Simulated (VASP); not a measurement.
Input:

```yaml
crystal:
  lattice:
    - [3.05806, 0.00000, 0.00000]
    - [-1.52903, 2.64836, 0.00000]
    - [0.00000, 0.00000, 5.01991]
  atoms:
    - { symbol: Si, position: [0.33333, 0.66667, 0.49957] }
    - { symbol: Si, position: [0.66667, 0.33333, 0.99957] }
    - { symbol: C, position: [0.33333, 0.66667, 0.87543] }
    - { symbol: C, position: [0.66667, 0.33333, 0.37543] }
```

The numbers are results of LDA (Ceperley-Alder, Perdew-Zunger), VASP's LDA PAW potentials (set 64) (plane waves; VASP 6.6.1), not measurements. Run with 520 eV cut-off, 11×11×6 Γ-centred mesh, Gaussian smearing of 0.010 eV, potentials Si C.

**Question.** The job: SiC (space group P6_3mc), 4 atoms, LDA, optics run with many empty bands, 520 eV, 11×11×6 Γ-centred mesh. Roughly how much core time does it take on a busy server core?

**Answer.** About 80 core-seconds (one run on a shared machine, a rough figure). It had 64 irreducible k-points, 36 bands, up to 1111 plane waves and 14 electronic steps.

The structure comes from a computed database's SiC entry (P6_3mc); how it stands against other phases isn't given here. It was relaxed first.
